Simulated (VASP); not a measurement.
Level of theory: PBEsol GGA, VASP's PBE PAW potentials (set 64) (plane waves; VASP).

A VASP calculation is set up with these files.

KPOINTS:
```
Automatic mesh
0
Gamma
6 6 4
0 0 0
```

**INCAR**
```
# general
SYSTEM  = CdSe
PREC    = Accurate
ENCUT   = 500   # plane-wave cut-off (eV)
LREAL   = .False.   # projection in real space or not
LASPH   = .True.

# electronic loop
EDIFF   = 1E-6   # SCF stop (eV)
NELM    = 100   # most electronic steps
ALGO    = Normal
LMAXMIX = 4   # l cut-off of mixed one-centre charges

# smearing
ISMEAR  = 0   # Gaussian
SIGMA   = 0.05

# functional
GGA     = PS   # PBEsol

# ions
IBRION  = 2   # conjugate gradients
NSW     = 40   # most ionic steps
ISIF    = 3
EDIFFG  = -0.02   # ionic stop
PSTRESS = 100   # kbar

# output
LWAVE   = .False.
LCHARG  = .False.
```

POSCAR:
```
CdSe
1
    2.0998178239    -3.6369909256     0.0000000000
    2.0998178239     3.6369909256     0.0000000000
    0.0000000000     0.0000000000     6.8483885914
Cd Se
2 2
Direct
  0.6666670000   0.3333330000   0.5000238117
  0.3333330000   0.6666670000   0.0000238117
  0.6666670000   0.3333330000   0.8759761883
  0.3333330000   0.6666670000   0.3759761883
```

POTCAR, in this order: Cd Se (PBE.64 set). Program: vasp_std.

The run wrote:

### OSZICAR
```
       N       E                     dE             d eps       ncg     rms          rms(c)
DAV:   1     0.242906574695E+03    0.24291E+03   -0.17249E+04   924   0.145E+03
DAV:   2    -0.166390585490E+00   -0.24307E+03   -0.23847E+03  1044   0.352E+02
DAV:   3    -0.128758740771E+02   -0.12709E+02   -0.12653E+02  1116   0.807E+01
DAV:   4    -0.129792758525E+02   -0.10340E+00   -0.10337E+00  1032   0.710E+00
DAV:   5    -0.129801089944E+02   -0.83314E-03   -0.83307E-03  1128   0.591E-01    0.105E+01
DAV:   6    -0.122670214063E+02    0.71309E+00   -0.16925E+00  1188   0.151E+01    0.795E+00
DAV:   7    -0.122301696194E+02    0.36852E-01   -0.68044E-01  1038   0.490E+00    0.276E+00
DAV:   8    -0.122227882300E+02    0.73814E-02   -0.96924E-02   996   0.369E+00    0.467E-01
DAV:   9    -0.122222929798E+02    0.49525E-03   -0.11592E-02  1080   0.146E+00    0.171E-01
DAV:  10    -0.122222711540E+02    0.21826E-04   -0.10343E-03  1056   0.402E-01    0.658E-02
DAV:  11    -0.122223172774E+02   -0.46123E-04   -0.13382E-04  1008   0.858E-02    0.234E-02
DAV:  12    -0.122223187046E+02   -0.14272E-05   -0.29597E-05  1134   0.668E-02    0.127E-02
DAV:  13    -0.122223196419E+02   -0.93728E-06   -0.59437E-06   980   0.288E-02
   1 F= -.56935455E+01 E0= -.56935455E+01  d E =-.569355E+01
       N       E                     dE             d eps       ncg     rms          rms(c)
DAV:   1    -0.167541871745E+02   -0.45319E+01   -0.10629E+02  1002   0.113E+02    0.152E+01
DAV:   2    -0.118055214016E+02    0.49487E+01   -0.16458E+01   990   0.610E+01    0.435E+00
DAV:   3    -0.115068004238E+02    0.29872E+00   -0.18362E+00   936   0.102E+01    0.367E+00
DAV:   4    -0.114748234924E+02    0.31977E-01   -0.67570E-02   984   0.259E+00    0.199E+00
DAV:   5    -0.114601333799E+02    0.14690E-01   -0.29381E-02   984   0.950E-01    0.920E-01
DAV:   6    -0.114600820778E+02    0.51302E-04   -0.38224E-03  1020   0.524E-01    0.180E-01
DAV:   7    -0.114601222823E+02   -0.40204E-04   -0.51657E-04  1086   0.281E-01    0.390E-02
DAV:   8    -0.114601234830E+02   -0.12007E-05   -0.16994E-05  1020   0.333E-02    0.115E-02
DAV:   9    -0.114601218216E+02    0.16614E-05   -0.41541E-06   858   0.104E-02    0.288E-03
DAV:  10    -0.114601222308E+02   -0.40926E-06   -0.34800E-07   624   0.430E-03
   2 F= -.56769896E+01 E0= -.56769896E+01  d E =0.165559E-01
       N       E                     dE             d eps       ncg     rms          rms(c)
DAV:   1    -0.132069742128E+02   -0.17469E+01   -0.28166E+01   984   0.632E+01    0.926E+00
DAV:   2    -0.121024014592E+02    0.11046E+01   -0.28879E+00   954   0.241E+01    0.368E+00
DAV:   3    -0.119806786177E+02    0.12172E+00   -0.28630E-01  1020   0.526E+00    0.328E+00
DAV:   4    -0.119513668622E+02    0.29312E-01   -0.42992E-02   930   0.118E+00    0.645E-01
DAV:   5    -0.119485648819E+02    0.28020E-02   -0.91347E-03  1062   0.120E+00    0.132E-01
DAV:   6    -0.119486548729E+02   -0.89991E-04   -0.14214E-03   942   0.261E-01    0.628E-02
DAV:   7    -0.119486681370E+02   -0.13264E-04   -0.30522E-05  1068   0.475E-02    0.312E-02
DAV:   8    -0.119486729070E+02   -0.47701E-05   -0.11968E-05   972   0.176E-02    0.619E-03
DAV:   9    -0.119486733270E+02   -0.42000E-06   -0.81515E-07   734   0.729E-03
   3 F= -.57932740E+01 E0= -.57932740E+01  d E =-.997285E-01
```

File OUTCAR:
```
------------------------ aborting loop because EDIFF is reached ----------------------------------------
  FORCE on cell =-STRESS in cart. coord.  units (eV):
  Direction    XX          YY          ZZ          XY          YZ          ZX
  --------------------------------------------------------------------------------------
  Total        6.1039838      6.1039830      6.1339794      0.0000000      0.0000000      0.0000000
  in kB       99.1647088     99.1646957     99.6520152      0.0000000      0.0000000      0.0000000
  external PRESSURE =      -0.6728601 kB  Pullay stress =     100.0000000 kB
  volume of cell :       98.62
      direct lattice vectors                 reciprocal lattice vectors
     2.058990041 -3.566275128 -0.000000000     0.242837503 -0.140202307  0.000000000
     2.058990041  3.566275128  0.000000000     0.242837503  0.140202307  0.000000000
     0.000000000  0.000000000  6.715335682     0.000000000 -0.000000000  0.148912883
  FREE ENERGIE OF THE ION-ELECTRON SYSTEM (eV)
  ---------------------------------------------------
  free  energy   TOTEN  =       -11.9486733270 eV

  energy  without entropy=      -11.9486733270  energy(sigma->0) =      -11.94867333
  enthalpy is  TOTEN    =        -5.7932740271 eV   P V=        6.1553992999

 reached required accuracy - stopping structural energy minimisation
```
(Selected blocks of OUTCAR.)

### CONTCAR
```
CdSe
   1.00000000000000
     2.0589900414475775   -3.5662751276379820   -0.0000000000000000
     2.0589900414475775    3.5662751276379820    0.0000000000000000
     0.0000000000000000    0.0000000000000000    6.7153356815538681
  Cd              Se
     2     2
Direct
     0.6666669999999968    0.3333330000000032    0.5000660086642895
     0.3333330000000032    0.6666669999999968    0.0000660086642895
     0.6666669999999968    0.3333330000000032    0.8759339913357082
     0.3333330000000032    0.6666669999999968    0.3759339913357082
```

Energy and stress use the plane-wave basis of the starting cell.

The compound is CdSe in the wurtzite structure. This run relaxes it under an external pressure of 10 GPa, where wurtzite is no longer the stable phase: CdSe turns to rock salt at a lower pressure. Symmetry was kept, so distortions that lower it aren't found.
